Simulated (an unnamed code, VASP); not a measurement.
## Two plane-wave programs on AsP

```
P As
1.0
     3.42372    0.00000    0.00000
    -1.71186    2.96503    0.00000
     0.00000    0.00000   20.14782
P As
2 2
Direct
  0.33333 0.66667 0.28906
  0.66667 0.33333 0.51806
  0.66667 0.33333 0.22335
  0.33333 0.66667 0.45235
```

Alike in both runs: task single point; functional PBE; dispersion D3(BJ); k mesh 9 × 9 × 1; occupations gaussian, width 0.05 eV; no spin polarisation.

|  | VASP | unnamed code |
| --- | --- | --- |
| version | VASP 6.6.1 | unnamed code |
| potentials or method | VASP PAW PBE potentials, release 64 (P, As) | scalar-relativistic, plane waves, PAW |
| plane-wave cutoff (eV) | 520 | 420 |
| valence electrons in the cell | 20 | 40 |

The unnamed code gave:

| Item | Value |
| --- | --- |
| gap on the k mesh at the Fermi level (eV) | 0.76 |
| least direct gap on the mesh (eV) | 1.32 |
| rms of the force components (eV/Å) | 0.129 |

**Question.** Estimate VASP's values.

**Answer.** gap on the k mesh at the Fermi level (eV): 0.77; least direct gap on the mesh (eV): 1.33; rms of the force components (eV/Å): 0.122.

The two sets of potentials don't hold the same shells in valence.
